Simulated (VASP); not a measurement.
VASP runs on Te₂Mo (space group P6_3/mmc) share one base input (PBE GGA, plane waves, VASP's PBE PAW potentials (set 64)) and change the settings named in each case.

**KPOINTS**
```
Automatic
0
Gamma
  5 5 1
0 0 0
```

**INCAR**
```
EDIFF = 1E-6   # SCF stop (eV)
GGA = PE
LCHARG = F
ENCUT = 300
PREC = Accurate
LWAVE = F
ALGO = Normal
LMAXMIX = 4
NELM = 100   # most electronic steps
SYSTEM = Te2Mo
LREAL = F
SIGMA = 0.01   # width (eV)
LASPH = T
ISIF = 2
ISMEAR = -1
```

File POSCAR:
```
Te2Mo
1
    3.6237700000     0.0000000000     0.0000000000
   -1.8118850000     3.1382760000     0.0000000000
    0.0000000000     0.0000000000    14.8865390000
Te Mo
4 2
Direct
  0.3333330000   0.6666670000   0.6278200000
  0.6666670000   0.3333330000   0.3721800000
  0.6666670000   0.3333330000   0.1278200000
  0.3333330000   0.6666670000   0.8721800000
  0.3333330000   0.6666670000   0.2500000000
  0.6666670000   0.3333330000   0.7500000000
```

POTCAR, in this order: Te Mo_sv (PBE.64 set). Program: vasp_std.

| change | E(σ→0) (eV/atom) | pressure (GPa) | largest force (eV/Å) |
|---|---|---|---|
| base run | -5.9949 | -3.17 | 0.438 |
| GGA removed, POTCAR Te Mo_sv (LDA.64 set) | -6.7896 | -7.99 | 0.883 |
| GGA_COMPAT = .FALSE., LNONCOLLINEAR = .TRUE., LSORBIT = .TRUE., MAGMOM = 0.0 0.0 0.0 0.0 0.0 0.0 0.0 0.0 0.0 0.0 0.0 0.0 0.0 0.0 0.0 0.0 0.0 0.0, program vasp_ncl | -6.0965 | -3.06 | 0.420 |
| KPOINTS 2×2×1 Γ-centred mesh | -5.7565 | -2.52 | 0.280 |
 Energies of different potentials or functionals have different zeros. At this cut-off the stress carries a Pulay error, which pulls relaxed volumes low.

The structure comes from a computed database's Te2Mo entry; how it stands against other phases isn't given here. The cell was not relaxed at this level, forces remain on its atoms, and it may have been scaled.
